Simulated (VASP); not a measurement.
Data:

```
As2Te3
1.0
    7.45337    -2.03099    -0.10386
    7.45337     2.03099    -0.10386
   -0.89741     0.00000    10.09713
Te As
6 4
Direct
  0.04071   0.04071   0.28697
  0.95929   0.95929   0.71303
  0.78245   0.78245   0.33736
  0.21755   0.21755   0.66264
  0.37058   0.37058   0.03108
  0.62942   0.62942   0.96892
  0.62442   0.62442   0.44028
  0.37558   0.37558   0.55972
  0.20553   0.20553   0.14170
  0.79447   0.79447   0.85830
```

The numbers are results of PBE GGA, VASP's PBE PAW potentials (set 64) (plane waves; VASP), not measurements. Settings: 400 eV cut-off, Gaussian smearing of 0.050 eV, potentials Te As.

Without a dispersion term in the relaxation, distances and binding between the weakly bound layers, chains or molecules are unreliable, and so is what depends on them. Unless said otherwise, spin-orbit coupling is left out, though it shifts the bands of the heavy elements here.

Task: Estimate the band gap (along the path) with the smallest direct gap where there is one.

Result: 
The band gap (along the path) is 0.48 eV. The smallest direct gap (along the path) is 0.57 eV.

The structure comes from a computed database's Te3As2 entry (C2/m); how it stands against other phases isn't given here. It was relaxed first.
